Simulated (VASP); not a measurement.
# VASP on Li2Nb: levels and jobs varied

Aim: see what Li2Nb gives as the level of theory, the job and the settings change. The steps: rough relaxation of the start cell, second relaxation, reference run, total energy, forces and stress (MS2, through ASE), a single point (PBE + D3(BJ), cell strained), changed input, total energy, forces and stress (PBE + SOC, atoms displaced) and a single point (vdW-DF2 + SOC, through ASE). The cell is generated by rule, not measured, and may not be a known phase.

Program: VASP 6.6.1. Level of theory: PBE; plane waves and PAW (Li_sv, Nb_sv), in the first sound run; inputs show where later runs differ. Results are calculated unless marked as measured.

## (1) The starting structure

Before any relaxation, the start is as follows. It takes space group P6/mmm (No. 191, hexagonal). The conventional cell has a = 4.181 Å, b = 4.181 Å, c = 2.673 Å, α = 90.00°, β = 90.00°, γ = 120.00°. Nearest to Li lie 5 Li at 2.41 to 2.67 Å and 3 Nb at 2.41 Å. Nearest to Nb lie 6 Li at 2.41 Å and 2 Nb at 2.67 Å. Farther neighbours are not listed.

## (2) Rough relaxation of the start cell

The start is only an estimate, so a cheap relaxation brings it near a minimum before any careful run. PBE, the usual starting point, adds the gradient of the density.

Contents of INCAR:

```
SYSTEM = Li2Nb
PREC = Normal
ENCUT = 650
EDIFF = 1E-05
NELM = 60
ISMEAR = -1
SIGMA = 0.05
LREAL = .FALSE.
ALGO = Fast
GGA = PE
NBANDS = 15
LORBIT = 11
LWAVE = .FALSE.
LCHARG = .FALSE.
IBRION = 2
NSW = 40
ISIF = 3
EDIFFG = -0.04
```

Contents of POSCAR:

```
Li2Nb
1.0
    4.1805200100      0.0000000000      0.0000000000
   -2.0902600100      3.6204365300      0.0000000000
    0.0000000000      0.0000000000      2.6728509800
Li Nb
2 1
Direct
    0.3333333300      0.6666666700      0.5000000000
    0.6666666700      0.3333333300      0.5000000000
    0.0000000000      0.0000000000      0.5000000000
```

Contents of KPOINTS:

```
Automatic mesh
0
Gamma
5 5 6
0 0 0
```

PAW data sets: Li_sv and Nb_sv (PBE family, release 64).

Run with:

```bash
mpirun -np 1 vasp_std
```

The program printed:

```text
[banner, memory and clock lines left out]
running    1 mpi-ranks, on    1 nodes
 distrk:  each k-point on    1 cores,    1 groups
 distr:  one band on    1 cores,    1 groups

 POSCAR found type information on POSCAR LiNb
 POSCAR found :  2 types and       3 ions
 LDA part: xc-table for (Slater+PW92), standard interpolation
 POSCAR, INCAR and KPOINTS ok, starting setup
 FFT: planning ... GRIDC
 FFT: planning ... GRID_SOFT
 FFT: planning ... GRID
 WAVECAR not read
 entering main loop
       N       E                     dE             d eps       ncg     rms          rms(c)
DAV:   1     0.178734027385E+03    0.17873E+03   -0.11040E+04   600   0.153E+03
DAV:   2     0.811938917871E+01   -0.17061E+03   -0.16597E+03   712   0.468E+02
DAV:   3    -0.101188738809E+02   -0.18238E+02   -0.17864E+02  1165   0.925E+01
DAV:   4    -0.108897172798E+02   -0.77084E+00   -0.75351E+00   763   0.238E+01
DAV:   5    -0.109467099690E+02   -0.56993E-01   -0.56298E-01  1097   0.540E+00    0.674E+00
RMM:   6    -0.102789914245E+02    0.66772E+00   -0.17621E+00   701   0.102E+01    0.153E+00
RMM:   7    -0.103123051634E+02   -0.33314E-01   -0.32024E-01   741   0.304E+00    0.816E-01
RMM:   8    -0.103259223113E+02   -0.13617E-01   -0.64587E-02   745   0.194E+00    0.423E-01
RMM:   9    -0.103301393730E+02   -0.42171E-02   -0.44586E-02   774   0.157E+00    0.241E-01
RMM:  10    -0.103315990058E+02   -0.14596E-02   -0.20748E-02   794   0.107E+00    0.619E-02
RMM:  11    -0.103329111036E+02   -0.13121E-02   -0.14043E-02   820   0.769E-01    0.802E-02
RMM:  12    -0.103336529455E+02   -0.74184E-03   -0.82337E-03   773   0.571E-01    0.484E-02
RMM:  13    -0.103342379468E+02   -0.58500E-03   -0.62283E-03   741   0.571E-01    0.102E-01
RMM:  14    -0.103345493848E+02   -0.31144E-03   -0.43398E-03   719   0.472E-01    0.275E-02
RMM:  15    -0.103348571442E+02   -0.30776E-03   -0.35576E-03   720   0.416E-01    0.587E-02
RMM:  16    -0.103350756768E+02   -0.21853E-03   -0.26226E-03   624   0.377E-01    0.381E-02
RMM:  17    -0.103352739621E+02   -0.19829E-03   -0.24268E-03   621   0.354E-01    0.595E-02
RMM:  18    -0.103354054169E+02   -0.13145E-03   -0.17321E-03   594   0.335E-01    0.482E-02
RMM:  19    -0.103355303252E+02   -0.12491E-03   -0.16688E-03   587   0.323E-01    0.692E-02
RMM:  20    -0.103356193555E+02   -0.89030E-04   -0.13024E-03   557   0.312E-01    0.575E-02
RMM:  21    -0.103357019147E+02   -0.82559E-04   -0.12396E-03   518   0.304E-01    0.766E-02
RMM:  22    -0.103357623564E+02   -0.60442E-04   -0.10140E-03   476   0.295E-01    0.650E-02
RMM:  23    -0.103358166039E+02   -0.54248E-04   -0.95881E-04   482   0.290E-01    0.814E-02
RMM:  24    -0.103358602215E+02   -0.43618E-04   -0.84487E-04   444   0.284E-01    0.714E-02
RMM:  25    -0.103358955484E+02   -0.35327E-04   -0.76561E-04   423   0.280E-01    0.877E-02
RMM:  26    -0.103359234360E+02   -0.27888E-04   -0.69378E-04   402   0.274E-01    0.775E-02
RMM:  27    -0.103359433398E+02   -0.19904E-04   -0.60980E-04   384   0.272E-01    0.926E-02
RMM:  28    -0.103359568149E+02   -0.13475E-04   -0.55721E-04   386   0.269E-01    0.833E-02
RMM:  29    -0.103359625240E+02   -0.57091E-05   -0.48370E-04   410   0.267E-01    0.955E-02
RMM:  30    -0.103359654294E+02   -0.29054E-05   -0.45346E-04   384   0.262E-01    0.855E-02
[...]
RMM:  49    -0.103354436356E+02    0.56642E-04    0.29808E-05   307   0.237E-01    0.117E-01
RMM:  50    -0.103354042285E+02    0.39407E-04   -0.15486E-04   315   0.234E-01    0.112E-01
RMM:  51    -0.103353378767E+02    0.66352E-04    0.85029E-05   422   0.236E-01    0.117E-01
RMM:  52    -0.103352900123E+02    0.47864E-04   -0.14764E-04   448   0.239E-01    0.103E-01
RMM:  53    -0.103352170955E+02    0.72917E-04    0.12810E-04   445   0.237E-01    0.105E-01
RMM:  54    -0.103351680777E+02    0.49018E-04   -0.10330E-04   446   0.231E-01    0.101E-01
RMM:  55    -0.103350903547E+02    0.77723E-04    0.18370E-04   440   0.232E-01    0.104E-01
RMM:  56    -0.103350341792E+02    0.56176E-04   -0.10915E-04   459   0.236E-01    0.919E-02
RMM:  57    -0.103349500697E+02    0.84109E-04    0.25486E-04   446   0.233E-01    0.960E-02
RMM:  58    -0.103348957033E+02    0.54366E-04   -0.78195E-05   413   0.224E-01    0.942E-02
RMM:  59    -0.103348044501E+02    0.91253E-04    0.30695E-04   360   0.225E-01    0.100E-01
RMM:  60    -0.103347282802E+02    0.76170E-04    0.12746E-04   298   0.219E-01
|                                                                             |
|           W    W    AA    RRRRR   N    N  II  N    N   GGGG   !!!           |
|           W    W   A  A   R    R  NN   N  II  NN   N  G    G  !!!           |
|           W    W  A    A  R    R  N N  N  II  N N  N  G       !!!           |
|           W WW W  AAAAAA  RRRRR   N  N N  II  N  N N  G  GGG   !            |
|           WW  WW  A    A  R   R   N   NN  II  N   NN  G    G                |
|           W    W  A    A  R    R  N    N  II  N    N   GGGG   !!!           |
|                                                                             |
|     The electronic self-consistency was not achieved in the given           |
|     number of steps (NELM). The forces and other quantities evaluated       |
|     might not be reliable so examine the results carefully. If you find     |
|     spurious results, we suggest increasing NELM, if you were close to      |
|     convergence or switching to a different ALGO or adjusting the           |
|     density mixing parameters otherwise.                                    |
|                                                                             |

   1 F= -.10334728E+02 E0= -.10323727E+02  d E =-.103347E+02
 curvature:   0.00 expect dE= 0.000E+00 dE for cont linesearch  0.000E+00
 trial: gam= 0.00000 g(F)=  0.200E-42 g(S)=  0.284E+01 ort = 0.000E+00 (trialstep = 0.100E+01)
 search vector abs. value=  0.284E+01
 bond charge predicted
       N       E                     dE             d eps       ncg     rms          rms(c)
DAV:   1    -0.291770905030E+02   -0.18842E+02   -0.41877E+02   803   0.221E+02    0.237E+01
RMM:   2    -0.116044648146E+02    0.17573E+02   -0.42986E+01   677   0.692E+01    0.714E+00
RMM:   3    -0.116466518460E+02   -0.42187E-01   -0.81152E+00   799   0.249E+01    0.424E+00
RMM:   4    -0.117101744620E+02   -0.63523E-01   -0.22162E+00   818   0.134E+01    0.144E+00
RMM:   5    -0.118078729362E+02   -0.97698E-01   -0.74457E-01   858   0.702E+00    0.108E+00
RMM:   6    -0.118480827531E+02   -0.40210E-01   -0.28473E-01   809   0.442E+00    0.309E-01
RMM:   7    -0.118709750448E+02   -0.22892E-01   -0.22691E-01   861   0.313E+00    0.947E-02
[...]
RMM:  16    -0.119282622986E+02   -0.22181E-02   -0.24221E-02   672   0.105E+00    0.803E-02
RMM:  17    -0.119305471489E+02   -0.22849E-02   -0.24984E-02   664   0.960E-01    0.900E-02
RMM:  18    -0.119322135476E+02   -0.16664E-02   -0.18646E-02   660   0.903E-01    0.106E-01
RMM:  19    -0.119339202371E+02   -0.17067E-02   -0.19307E-02   654   0.838E-01    0.106E-01
RMM:  20    -0.119352319574E+02   -0.13117E-02   -0.15176E-02   645   0.798E-01    0.114E-01
RMM:  21    -0.119365828230E+02   -0.13509E-02   -0.15497E-02   619   0.742E-01    0.121E-01
RMM:  22    -0.119376403549E+02   -0.10575E-02   -0.12495E-02   618   0.706E-01    0.132E-01
RMM:  23    -0.119387302815E+02   -0.10899E-02   -0.12763E-02   577   0.659E-01    0.138E-01
RMM:  24    -0.119396077584E+02   -0.87748E-03   -0.10575E-02   580   0.631E-01    0.148E-01
RMM:  25    -0.119404909608E+02   -0.88320E-03   -0.10673E-02   576   0.594E-01    0.150E-01
RMM:  26    -0.119412271835E+02   -0.73622E-03   -0.90625E-03   546   0.568E-01    0.159E-01
RMM:  27    -0.119419645490E+02   -0.73737E-03   -0.90401E-03   538   0.539E-01    0.163E-01
RMM:  28    -0.119425897727E+02   -0.62522E-03   -0.78269E-03   519   0.517E-01    0.171E-01
RMM:  29    -0.119432066909E+02   -0.61692E-03   -0.76992E-03   497   0.491E-01    0.176E-01
RMM:  30    -0.119437336611E+02   -0.52697E-03   -0.67753E-03   503   0.472E-01    0.183E-01
RMM:  31    -0.119442354141E+02   -0.50175E-03   -0.64978E-03   478   0.448E-01    0.185E-01
RMM:  32    -0.119446558973E+02   -0.42048E-03   -0.56399E-03   494   0.431E-01    0.190E-01
RMM:  33    -0.119450525383E+02   -0.39664E-03   -0.54052E-03   522   0.413E-01    0.190E-01
RMM:  34    -0.119454105594E+02   -0.35802E-03   -0.49511E-03   514   0.400E-01    0.194E-01
RMM:  35    -0.119457436928E+02   -0.33313E-03   -0.46454E-03   459   0.382E-01    0.196E-01
RMM:  36    -0.119460501239E+02   -0.30643E-03   -0.43876E-03   487   0.371E-01    0.199E-01
RMM:  37    -0.119463263422E+02   -0.27622E-03   -0.40184E-03   434   0.356E-01    0.201E-01
RMM:  38    -0.119465958031E+02   -0.26946E-03   -0.39652E-03   451   0.345E-01    0.204E-01
RMM:  39    -0.119468237716E+02   -0.22797E-03   -0.34846E-03   430   0.332E-01    0.205E-01
WARNING in EDDRMM: call to ZHEGV failed, returncode =   8  4      8
RMM:  40    -0.119470720695E+02   -0.24830E-03   -0.36875E-03   437   0.323E-01    0.208E-01
RMM:  41    -0.119472592329E+02   -0.18716E-03   -0.30531E-03   420   0.312E-01    0.209E-01
RMM:  42    -0.119474894498E+02   -0.23022E-03   -0.34549E-03   370   0.303E-01    0.213E-01
RMM:  43    -0.119476361872E+02   -0.14674E-03   -0.26325E-03   423   0.296E-01    0.212E-01
RMM:  44    -0.119478586835E+02   -0.22250E-03   -0.33476E-03   395   0.290E-01    0.215E-01
RMM:  45    -0.119479767794E+02   -0.11810E-03   -0.22948E-03   375   0.280E-01    0.215E-01
RMM:  46    -0.119481958021E+02   -0.21902E-03   -0.32958E-03   369   0.275E-01    0.218E-01
RMM:  47    -0.119482934890E+02   -0.97687E-04   -0.20125E-03   347   0.267E-01    0.219E-01
RMM:  48    -0.119485096460E+02   -0.21616E-03   -0.32781E-03   348   0.264E-01    0.221E-01
RMM:  49    -0.119485737640E+02   -0.64118E-04   -0.17024E-03   334   0.256E-01    0.221E-01
RMM:  50    -0.119487987683E+02   -0.22500E-03   -0.32781E-03   327   0.251E-01    0.224E-01
RMM:  51    -0.119488297371E+02   -0.30969E-04   -0.13984E-03   380   0.245E-01    0.223E-01
RMM:  52    -0.119490680618E+02   -0.23832E-03   -0.32984E-03   336   0.242E-01    0.229E-01
RMM:  53    -0.119490659823E+02    0.20795E-05   -0.11061E-03   330   0.235E-01    0.226E-01
RMM:  54    -0.119492975312E+02   -0.23155E-03   -0.33220E-03   310   0.230E-01    0.229E-01
RMM:  55    -0.119492825804E+02    0.14951E-04   -0.83034E-04   298   0.225E-01    0.229E-01
RMM:  56    -0.119495083184E+02   -0.22574E-03   -0.33491E-03   399   0.223E-01    0.229E-01
RMM:  57    -0.119494923066E+02    0.16012E-04   -0.71124E-04   388   0.220E-01    0.229E-01
RMM:  58    -0.119497305432E+02   -0.23824E-03   -0.33822E-03   299   0.213E-01    0.232E-01
RMM:  59    -0.119496256174E+02    0.10493E-03   -0.35685E-04   435   0.217E-01    0.220E-01
RMM:  60    -0.119498299100E+02   -0.20429E-03   -0.34346E-03   466   0.217E-01
|                                                                             |
|           W    W    AA    RRRRR   N    N  II  N    N   GGGG   !!!           |
|           W    W   A  A   R    R  NN   N  II  NN   N  G    G  !!!           |
|           W    W  A    A  R    R  N N  N  II  N N  N  G       !!!           |
|           W WW W  AAAAAA  RRRRR   N  N N  II  N  N N  G  GGG   !            |
|           WW  WW  A    A  R   R   N   NN  II  N   NN  G    G                |
|           W    W  A    A  R    R  N    N  II  N    N   GGGG   !!!           |
|                                                                             |
|     The electronic self-consistency was not achieved in the given           |
|     number of steps (NELM). The forces and other quantities evaluated       |
|     might not be reliable so examine the results carefully. If you find     |
|     spurious results, we suggest increasing NELM, if you were close to      |
|     convergence or switching to a different ALGO or adjusting the           |
|     density mixing parameters otherwise.                                    |
|                                                                             |

   2 F= -.11949830E+02 E0= -.11942868E+02  d E =-.161510E+01
[...]
|     The electronic self-consistency was not achieved in the given           |
[... from here on, the cycles between the ionic steps are left out ...]
   3 F= -.12024714E+02 E0= -.12016943E+02  d E =-.168999E+01
   4 F= -.12044299E+02 E0= -.12037622E+02  d E =-.170957E+01
   5 F= -.12044031E+02 E0= -.12037329E+02  d E =-.170930E+01
[...]
|     The electronic self-consistency was not achieved in the given           |
   6 F= -.12087596E+02 E0= -.12080550E+02  d E =-.435655E-01
   7 F= -.12099967E+02 E0= -.12093403E+02  d E =-.559365E-01
   8 F= -.12108486E+02 E0= -.12101910E+02  d E =-.644549E-01
   9 F= -.12105907E+02 E0= -.12099112E+02  d E =-.618766E-01
  10 F= -.12107962E+02 E0= -.12101337E+02  d E =-.639314E-01
  11 F= -.12108651E+02 E0= -.12102048E+02  d E =-.646200E-01
 curvature:  -0.26 expect dE=-0.847E-03 dE for cont linesearch -0.252E-05
 ZBRENT: accuracy reached
 trial: gam= 0.04073 g(F)=  0.317E-42 g(S)=  0.331E-02 ort = 0.137E-02 (trialstep = 0.997E+00)
 search vector abs. value=  0.374E-02
 bond charge predicted
       N       E                     dE             d eps       ncg     rms          rms(c)
DAV:   1    -0.121381666962E+02   -0.29522E-01   -0.65031E-01   791   0.890E+00    0.897E-01
RMM:   2    -0.121115662852E+02    0.26600E-01   -0.66468E-02   694   0.249E+00    0.384E-01
RMM:   3    -0.121103571390E+02    0.12091E-02   -0.11270E-02   802   0.890E-01    0.204E-01
RMM:   4    -0.121099070774E+02    0.45006E-03   -0.38272E-03   801   0.556E-01    0.503E-02
RMM:   5    -0.121100582354E+02   -0.15116E-03   -0.15021E-03   839   0.335E-01    0.454E-02
RMM:   6    -0.121101345050E+02   -0.76270E-04   -0.72836E-04   711   0.211E-01    0.331E-02
RMM:   7    -0.121101923350E+02   -0.57830E-04   -0.52368E-04   680   0.184E-01    0.548E-03
RMM:   8    -0.121102307368E+02   -0.38402E-04   -0.41922E-04   643   0.158E-01    0.628E-03
WARNING in EDDRMM: call to ZHEGV failed, returncode =   6  3      5
RMM:   9    -0.121102570450E+02   -0.26308E-04   -0.29058E-04   605   0.140E-01    0.598E-03
RMM:  10    -0.121102922623E+02   -0.35217E-04   -0.38699E-04   583   0.130E-01    0.342E-03
RMM:  11    -0.121103021986E+02   -0.99364E-05   -0.13359E-04   553   0.117E-01    0.553E-03
RMM:  12    -0.121103218773E+02   -0.19679E-04   -0.21991E-04   518   0.108E-01    0.100E-02
RMM:  13    -0.121103279984E+02   -0.61211E-05   -0.88522E-05   490   0.102E-01
  12 F= -.12110328E+02 E0= -.12104093E+02  d E =-.167737E-02
 trial-energy change:   -0.001677  1 .order   -0.002118   -0.003351   -0.000885
 step:   1.3545(harm=  1.3545)  dis= 0.00000  next Energy=   -12.110928 (dE=-0.228E-02)
 reached required accuracy - stopping structural energy minimisation
```

Wall time 4.7 min (1 MPI rank of AMD EPYC 7R43, shared host); peak memory 0.11 GiB.

The logs omit lines about the potential files and the build; timing stands in the text.

[end of part 1 of 5]

[Lines on the potential files, build, host, timing and source positions are cut from VASP's logs without a mark.]

[Logs are printed without paths, hosts, clocks, repeated set-up lines and the standing remarks that a program may print on its own settings, such as how far it seeks lower states.]

[Hosts, paths, dates, database ids (printed as entryN), source tags and the programs' standing remarks are cut or masked in the printed files.]

[A measured line is paired with the nearest computed mode of its activity, which favours agreement.]

[In band tables of VASP the shares of atoms and orbitals are scaled to a sum of 1 inside the atoms' spheres.]
